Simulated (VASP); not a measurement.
All values below come from PBE GGA, VASP's PBE PAW potentials (set 64) (plane waves; VASP 6.6.1).

VASP ran on this input.

INCAR:
```
# general
SYSTEM   =  W
PREC     =  Accurate
ENCUT    =  400
LREAL    =  .False.
LASPH    =  .True.

# electronic loop
EDIFF    =  1E-8
NELM     =  100
ALGO     =  Normal
LMAXMIX  =  6

# smearing
ISMEAR   =  1
SIGMA    =  0.1

# functional
GGA      =  PE

# ions
IBRION   =  1
NSW      =  30
ISIF     =  2
EDIFFG   =  -0.001

# output
LWAVE    =  .False.
LCHARG   =  .False.
```

### KPOINTS
```
K-points
0
G
 14 14 14
```

POSCAR:
```
W
1.0
 -1.6041107966   1.6041107966   1.6041107966
  1.6041107966  -1.6041107966   1.6041107966
  1.6041107966   1.6041107966  -1.6041107966
W
1
direct
  0.0000000000   0.0000000000   0.0000000000
```

POTCAR, in this order: W_sv (PBE.64 set). Program: vasp_std.

Question: What will the output report for the number of irreducible k-points (NKPTS), largest plane-wave count, number of space-group operations, FFT grid (NGX, NGY, NGZ)?

Answer: 
```json
{
 "number of irreducible k-points (NKPTS)": "104",
 "largest_plane_wave_count": "321",
 "number_of_space_group_operations": "48",
 "FFT grid (NGX, NGY, NGZ)": "18 × 18 × 18"
}
```

The compound is W in the bcc structure. This cell is one point of a volume scan, at 1.02 of the reference volume. The start is the result of an earlier pass.
